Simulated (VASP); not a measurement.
A cell of Te (trig) near equilibrium:

```
Te
1.0
    2.30545    -3.99315     0.00000
    2.30545     3.99315     0.00000
    0.00000     0.00000     5.91438
Te
3
Direct
  0.00000   0.25445   0.66667
  0.74555   0.74555   0.00000
  0.25445   0.00000   0.33333
```

The numbers are results of r2SCAN meta-GGA, VASP's PBE PAW potentials (set 64) (plane waves; VASP), not measurements.

Unless said otherwise, spin-orbit coupling is left out, though it shifts the bands of the heavy elements here.

| run | ΔE (meV/atom) | σxx | σyy | σzz | largest shear component, with its sign (GPa) | largest force (eV/Å) | gap (eV) |
|---|---|---|---|---|---|---|---|
| as it is | 0.0 | 0.01 | 0.01 | -0.03 | 0.00 | 0.007 | 0.54 |
| after one change | 1.6 | 0.03 | 0.03 | -0.01 | -0.62 | 0.130 | 0.51 |
Stress is in GPa, positive when the cell is compressed; gaps are those on the k-mesh, and 0.00 means metallic.

Which change was made?
A. biaxial strain of -2.0 % in the xz plane
B. biaxial strain of -2.0 % in the xy plane
C. shear strain γ_xy = -3.0 %
D. isotropic strain of -1.0 %

C, shear strain γ_xy = -3.0 %

The compound is Te in the trig structure.
